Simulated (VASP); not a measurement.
Calculation: PBEsol GGA, VASP's PBE PAW potentials (set 64) (plane waves; VASP).

VASP input:

### KPOINTS
```
Automatic mesh
0
Gamma
7 7 1
0 0 0
```

INCAR:
```
# general
SYSTEM =Er
PREC   =Accurate
ENCUT  =210
LREAL  =.False.
LASPH  =.True.

# electronic loop
EDIFF  =1E-6
NELM   =100
ALGO   =Normal
LMAXMIX=6

# smearing
ISMEAR =-1
SIGMA  =0.1

# functional
GGA    =PS

# spin
ISPIN  =2
MAGMOM =4*3.0

# ions
ISIF   =2

# output
LWAVE  =.False.
LCHARG =.False.
LORBIT =11
```

POSCAR:
```
Er
1
    3.6032180000     0.0000000000     0.0000000000
   -1.8016090000     3.1204780000     0.0000000000
    0.0000000000     0.0000000000    18.5212000000
Er
4
Direct
  0.0000000000   0.0000000000   0.7300390000
  0.0000000000   0.0000000000   0.4233200000
  0.3333330000   0.6666670000   0.2699610000
  0.6666670000   0.3333330000   0.5766800000
```

POTCAR, in this order: Er (PBE.64 set). Program: vasp_std.

The run wrote:

File OSZICAR:
```
...
DAV:  12    -0.101110802107E+03    0.19714E+02   -0.17249E+02  2528   0.444E+01    0.101E+02
DAV:  13    -0.745033298261E+02    0.26607E+02   -0.22146E+01  2600   0.166E+01    0.912E+01
DAV:  14    -0.790090959060E+02   -0.45058E+01   -0.30808E+00  2888   0.478E+00    0.957E+01
DAV:  15    -0.762655339238E+02    0.27436E+01   -0.23183E+01  2336   0.736E+00    0.121E+02
DAV:  16    -0.611090069285E+02    0.15157E+02   -0.52830E+01  2286   0.857E+00    0.930E+01
DAV:  17    -0.506684913788E+02    0.10441E+02   -0.16102E+00  2232   0.594E+00    0.874E+01
DAV:  18    -0.448926177929E+02    0.57759E+01   -0.33501E+00  2456   0.528E+00    0.828E+01
DAV:  19    -0.442896988326E+02    0.60292E+00   -0.41351E-01  2416   0.323E+00    0.832E+01
DAV:  20    -0.429212696618E+02    0.13684E+01   -0.40167E-01  2376   0.272E+00    0.840E+01
DAV:  21    -0.425751897336E+02    0.34608E+00   -0.11622E-01  2232   0.277E+00    0.836E+01
DAV:  22    -0.404642108842E+02    0.21110E+01   -0.15351E+00  2384   0.287E+00    0.848E+01
DAV:  23    -0.405468858432E+02   -0.82675E-01   -0.57248E-02  2424   0.141E+00    0.846E+01
DAV:  24    -0.405749285161E+02   -0.28043E-01   -0.59992E-02  2272   0.303E+00    0.851E+01
DAV:  25    -0.415843807127E+02   -0.10095E+01   -0.46724E-01  2252   0.397E+00    0.855E+01
DAV:  26    -0.352091414126E+02    0.63752E+01   -0.34720E+00  2224   0.550E+00    0.766E+01
DAV:  27    -0.350862834650E+02    0.12286E+00   -0.20143E+00  2512   0.114E+01    0.879E+01
DAV:  28    -0.342332863521E+02    0.85300E+00   -0.19627E+01  2544   0.853E+00    0.813E+01
DAV:  29    -0.360885097554E+02   -0.18552E+01   -0.14407E+00  2312   0.371E+00    0.716E+01
DAV:  30    -0.325341738500E+02    0.35543E+01   -0.49047E+00  2248   0.632E+00    0.873E+01
DAV:  31    -0.260233553996E+02    0.65108E+01   -0.13609E+00  2576   0.104E+01    0.696E+01
DAV:  32    -0.273735441187E+02   -0.13502E+01   -0.33256E-01  2278   0.255E+00    0.799E+01
DAV:  33    -0.265510554679E+02    0.82249E+00   -0.10094E-01  2436   0.117E+00    0.742E+01
DAV:  34    -0.315274475452E+02   -0.49764E+01   -0.10108E+00  2194   0.496E+00    0.804E+01
DAV:  35    -0.330425812212E+02   -0.15151E+01   -0.13082E-01  2362   0.294E+00    0.799E+01
DAV:  36    -0.334175867978E+02   -0.37501E+00   -0.64085E-02  2052   0.151E+00    0.799E+01
DAV:  37    -0.310663807823E+02    0.23512E+01   -0.62419E-01  2272   0.700E+00    0.751E+01
DAV:  38    -0.249281118404E+02    0.61383E+01   -0.29049E+00  2504   0.116E+01    0.670E+01
DAV:  39    -0.257070686668E+02   -0.77896E+00   -0.34674E-01  2082   0.277E+00    0.753E+01
DAV:  40    -0.233803901423E+02    0.23267E+01   -0.13446E+00  2368   0.404E+00    0.640E+01
DAV:  41    -0.256889572314E+02   -0.23086E+01   -0.37524E+00  2304   0.652E+00    0.891E+01
DAV:  42    -0.257390113896E+02   -0.50054E-01   -0.10405E+00  2046   0.309E+00    0.844E+01
DAV:  43    -0.257435448819E+02   -0.45335E-02   -0.80736E-01  2304   0.240E+00    0.961E+01
DAV:  44    -0.240227360478E+02    0.17208E+01   -0.58036E-01  2236   0.224E+00    0.862E+01
DAV:  45    -0.234653824231E+02    0.55735E+00   -0.86305E-02  2308   0.136E+00    0.810E+01
DAV:  46    -0.235080903507E+02   -0.42708E-01   -0.97666E-02  2414   0.103E+00    0.872E+01
DAV:  47    -0.231613224986E+02    0.34677E+00   -0.44141E-02  2240   0.925E-01    0.825E+01
DAV:  48    -0.231692875874E+02   -0.79651E-02   -0.34840E-03  2428   0.201E-01    0.826E+01
DAV:  49    -0.232253809179E+02   -0.56093E-01   -0.49947E-02  2264   0.105E+00    0.782E+01
DAV:  50    -0.231725816079E+02    0.52799E-01   -0.38120E-03  1936   0.339E-01    0.783E+01
DAV:  51    -0.311652139355E+02   -0.79926E+01   -0.27026E+01  2520   0.318E+01    0.113E+02
DAV:  52    -0.280259604265E+02    0.31393E+01   -0.96746E+00  2098   0.990E+00    0.103E+02
DAV:  53    -0.305093530973E+02   -0.24834E+01   -0.14524E+00  2500   0.422E+00    0.101E+02
DAV:  54    -0.301344804383E+02    0.37487E+00   -0.30016E-01  2880   0.156E+00    0.994E+01
DAV:  55    -0.301034855105E+02    0.30995E-01   -0.70946E-02  2088   0.865E-01    0.101E+02
DAV:  56    -0.171026306887E+02    0.13001E+02   -0.66193E+01  2312   0.356E+01    0.102E+02
DAV:  57    -0.194024816862E+02   -0.22999E+01   -0.61104E+00  2378   0.992E+00    0.126E+02
DAV:  58    -0.191648715105E+02    0.23761E+00   -0.11512E+00  2262   0.434E+00    0.125E+02
DAV:  59    -0.205180266866E+02   -0.13532E+01   -0.57928E-01  2304   0.648E+00    0.127E+02
DAV:  60    -0.212838539936E+02   -0.76583E+00   -0.53956E-01  2172   0.333E+00    0.128E+02
DAV:  61    -0.198660492149E+02    0.14178E+01   -0.31848E+00  2256   0.926E+00    0.117E+02
DAV:  62    -0.170847333144E+02    0.27813E+01   -0.77088E-01  2006   0.539E+00    0.108E+02
DAV:  63    -0.174168998581E+02   -0.33217E+00   -0.28847E-01  2296   0.241E+00    0.109E+02
DAV:  64    -0.190543907763E+02   -0.16375E+01   -0.13218E+00  2504   0.624E+00    0.113E+02
DAV:  65    -0.170722206954E+02    0.19822E+01   -0.15309E+00  2146   0.408E+00    0.113E+02
DAV:  66    -0.170315364198E+02    0.40684E-01   -0.23334E+00  2064   0.900E+00    0.103E+02
DAV:  67    -0.170941496713E+02   -0.62613E-01   -0.13104E+00  2228   0.607E+00    0.101E+02
DAV:  68    -0.182402207343E+02   -0.11461E+01   -0.30072E-01  2188   0.243E+00    0.105E+02
DAV:  69    -0.204802386330E+02   -0.22400E+01   -0.21205E+00  1990   0.877E+00    0.113E+02
DAV:  70    -0.210685297208E+02   -0.58829E+00   -0.64385E-01  2126   0.317E+00    0.110E+02
DAV:  71    -0.207270731590E+02    0.34146E+00   -0.25132E+00  2112   0.762E+00    0.101E+02
DAV:  72    -0.206300515482E+02    0.97022E-01   -0.32411E-01  2276   0.253E+00    0.102E+02
DAV:  73    -0.206144222742E+02    0.15629E-01   -0.23505E-01  2190   0.263E+00    0.103E+02
DAV:  74    -0.216630714175E+02   -0.10486E+01   -0.26591E-01  2376   0.503E+00    0.104E+02
DAV:  75    -0.238528345252E+02   -0.21898E+01   -0.35623E-01  2182   0.381E+00    0.983E+01
DAV:  76    -0.194394077321E+02    0.44134E+01   -0.21439E+00  2368   0.106E+01    0.872E+01
DAV:  77    -0.203668376250E+02   -0.92743E+00   -0.10240E+00  2178   0.458E+00    0.826E+01
DAV:  78    -0.204826570641E+02   -0.11582E+00   -0.68099E-01  2560   0.557E+00    0.708E+01
DAV:  79    -0.192990659893E+02    0.11836E+01   -0.14623E+00  2304   0.526E+00    0.760E+01
DAV:  80    -0.168333590982E+02    0.24657E+01   -0.21451E+00  2114   0.575E+00    0.772E+01
DAV:  81    -0.199399871695E+02   -0.31066E+01   -0.38228E+00  2150   0.131E+01    0.829E+01
DAV:  82    -0.203335262661E+02   -0.39354E+00   -0.35077E-01  2430   0.248E+00    0.803E+01
DAV:  83    -0.203469457164E+02   -0.13419E-01   -0.38459E-02  2806   0.654E-01    0.800E+01
DAV:  84    -0.184306758563E+02    0.19163E+01   -0.44116E+00  2278   0.608E+00    0.689E+01
DAV:  85    -0.183254191676E+02    0.10526E+00   -0.16128E-01  2010   0.153E+00    0.695E+01
DAV:  86    -0.199529090873E+02   -0.16275E+01   -0.12566E+01  2118   0.118E+01    0.674E+01
DAV:  87    -0.192481789115E+02    0.70473E+00   -0.25490E+00  2016   0.613E+00    0.531E+01
DAV:  88    -0.193099857022E+02   -0.61807E-01   -0.17182E-01  2222   0.175E+00    0.538E+01
DAV:  89    -0.196006821397E+02   -0.29070E+00   -0.22243E-01  2596   0.164E+00    0.585E+01
DAV:  90    -0.214662091157E+02   -0.18655E+01   -0.12365E+00  1968   0.464E+00    0.617E+01
DAV:  91    -0.240102744739E+02   -0.25441E+01   -0.53777E+00  2456   0.589E+00    0.924E+01
DAV:  92    -0.241724804255E+02   -0.16221E+00   -0.10235E+00  2238   0.357E+00    0.103E+02
DAV:  93    -0.234097659162E+02    0.76271E+00   -0.31127E-01  1948   0.256E+00    0.100E+02
DAV:  94    -0.238992215369E+02   -0.48946E+00   -0.12156E-01  2284   0.125E+00    0.103E+02
DAV:  95    -0.239801145829E+02   -0.80893E-01   -0.76799E-01  2188   0.348E+00    0.101E+02
DAV:  96    -0.245853349964E+02   -0.60522E+00   -0.37904E+00  1936   0.817E+00    0.954E+01
DAV:  97    -0.278451216440E+02   -0.32598E+01   -0.23251E+00  2198   0.545E+00    0.105E+02
DAV:  98    -0.283606211326E+02   -0.51550E+00   -0.99667E-01  1986   0.513E+00    0.102E+02
DAV:  99    -0.283699383759E+02   -0.93172E-02   -0.11074E-01  2584   0.142E+00    0.101E+02
DAV: 100    -0.292564693058E+02   -0.88653E+00   -0.15132E-01  2368   0.139E+00
   1 F= -.29256469E+02 E0= -.28993399E+02  d E =-.526140E+00  mag=     3.2668
```

### OUTCAR
```
------------------------ aborting loop EDIFF was not reached (unconverged)  ----------------------------
  FORCE on cell =-STRESS in cart. coord.  units (eV):
  Direction    XX          YY          ZZ          XY          YZ          ZX
  --------------------------------------------------------------------------------------
  Total     1010.0408201   1010.0406108   -772.7423771      0.0000000      0.0000000     -0.0000000
  in kB     7770.8535332   7770.8519226  -5945.1734145      0.0000000      0.0000000     -0.0000000
  external PRESSURE =    3198.8440138 kB  Pullay stress =       0.0000000 kB
  volume of cell :      208.25
      direct lattice vectors                 reciprocal lattice vectors
     3.603218000  0.000000000  0.000000000     0.277529697  0.160231862  0.000000000
    -1.801609000  3.120478000  0.000000000     0.000000000  0.320463724  0.000000000
     0.000000000  0.000000000 18.521200000     0.000000000  0.000000000  0.053992182
 POSITION                                       TOTAL-FORCE (eV/Angst)
 -----------------------------------------------------------------------------------
      0.00000      0.00000     13.52120        -0.000000      0.000000     -3.899435
      0.00000      0.00000      7.84039        -0.000000      0.000000      3.566194
     -0.00000      2.08032      5.00000         0.000000     -0.000000      0.547895
      1.80161      1.04016     10.68081         0.000000      0.000000     -0.214653
 -----------------------------------------------------------------------------------
    total drift:                               -0.000048      0.000027      2.472029
  FREE ENERGIE OF THE ION-ELECTRON SYSTEM (eV)
  ---------------------------------------------------
  free  energy   TOTEN  =       -29.2564693058 eV

  energy  without entropy=      -28.7303289437  energy(sigma->0) =      -28.99339912

 total charge

# of ion       s       p       d       f       tot
--------------------------------------------------
    1        2.129   6.005   0.546  13.878  22.558
    2        2.123   6.060   0.561  10.394  19.138
    3        2.118   6.039   0.391   6.001  14.549
    4        2.122   6.075   0.731  13.787  22.715
--------------------------------------------------
tot          8.492  24.179   2.230  44.060  78.960

 magnetization (x)

# of ion       s       p       d       f       tot
--------------------------------------------------
    1       -0.001   0.002   0.042   0.005   0.049
    2       -0.004   0.044   0.099  -3.390  -3.252
    3        0.007   0.010   0.159   5.558   5.734
    4       -0.002   0.013   0.114   0.019   0.145
--------------------------------------------------
tot          0.000   0.070   0.414   2.192   2.677
```
(Selected blocks of OUTCAR.)

File stdout:
```
...
DAV:  81    -0.199399871695E+02   -0.31066E+01   -0.38228E+00  2150   0.131E+01    0.829E+01
DAV:  82    -0.203335262661E+02   -0.39354E+00   -0.35077E-01  2430   0.248E+00    0.803E+01
DAV:  83    -0.203469457164E+02   -0.13419E-01   -0.38459E-02  2806   0.654E-01    0.800E+01
DAV:  84    -0.184306758563E+02    0.19163E+01   -0.44116E+00  2278   0.608E+00    0.689E+01
DAV:  85    -0.183254191676E+02    0.10526E+00   -0.16128E-01  2010   0.153E+00    0.695E+01
DAV:  86    -0.199529090873E+02   -0.16275E+01   -0.12566E+01  2118   0.118E+01    0.674E+01
DAV:  87    -0.192481789115E+02    0.70473E+00   -0.25490E+00  2016   0.613E+00    0.531E+01
DAV:  88    -0.193099857022E+02   -0.61807E-01   -0.17182E-01  2222   0.175E+00    0.538E+01
DAV:  89    -0.196006821397E+02   -0.29070E+00   -0.22243E-01  2596   0.164E+00    0.585E+01
DAV:  90    -0.214662091157E+02   -0.18655E+01   -0.12365E+00  1968   0.464E+00    0.617E+01
DAV:  91    -0.240102744739E+02   -0.25441E+01   -0.53777E+00  2456   0.589E+00    0.924E+01
DAV:  92    -0.241724804255E+02   -0.16221E+00   -0.10235E+00  2238   0.357E+00    0.103E+02
DAV:  93    -0.234097659162E+02    0.76271E+00   -0.31127E-01  1948   0.256E+00    0.100E+02
DAV:  94    -0.238992215369E+02   -0.48946E+00   -0.12156E-01  2284   0.125E+00    0.103E+02
DAV:  95    -0.239801145829E+02   -0.80893E-01   -0.76799E-01  2188   0.348E+00    0.101E+02
DAV:  96    -0.245853349964E+02   -0.60522E+00   -0.37904E+00  1936   0.817E+00    0.954E+01
DAV:  97    -0.278451216440E+02   -0.32598E+01   -0.23251E+00  2198   0.545E+00    0.105E+02
DAV:  98    -0.283606211326E+02   -0.51550E+00   -0.99667E-01  1986   0.513E+00    0.102E+02
DAV:  99    -0.283699383759E+02   -0.93172E-02   -0.11074E-01  2584   0.142E+00    0.101E+02
DAV: 100    -0.292564693058E+02   -0.88653E+00   -0.15132E-01  2368   0.139E+00

 -----------------------------------------------------------------------------
|                                                                             |
|           W    W    AA    RRRRR   N    N  II  N    N   GGGG   !!!           |
|           W    W   A  A   R    R  NN   N  II  NN   N  G    G  !!!           |
|           W    W  A    A  R    R  N N  N  II  N N  N  G       !!!           |
|           W WW W  AAAAAA  RRRRR   N  N N  II  N  N N  G  GGG   !            |
|           WW  WW  A    A  R   R   N   NN  II  N   NN  G    G                |
|           W    W  A    A  R    R  N    N  II  N    N   GGGG   !!!           |
|                                                                             |
|     The electronic self-consistency was not achieved in the given           |
|     number of steps (NELM). The forces and other quantities evaluated       |
|     might not be reliable so examine the results carefully. If you find     |
|     spurious results, we suggest increasing NELM, if you were close to      |
|     convergence or switching to a different ALGO or adjusting the           |
|     density mixing parameters otherwise.                                    |
|                                                                             |
 -----------------------------------------------------------------------------

   1 F= -.29256469E+02 E0= -.28993399E+02  d E =-.526140E+00  mag=     3.2668
```

Convergence was not reached: after 100 steps the energy still jumps by up to several eV, so the energy, forces, stress and site moments printed here are not those of a ground state. The stress also carries a Pulay error at this cut-off. The cell holds a wide vacuum, so values per volume refer to the whole cell.

The cell is a sheet with vacuum, built from a generated structure.
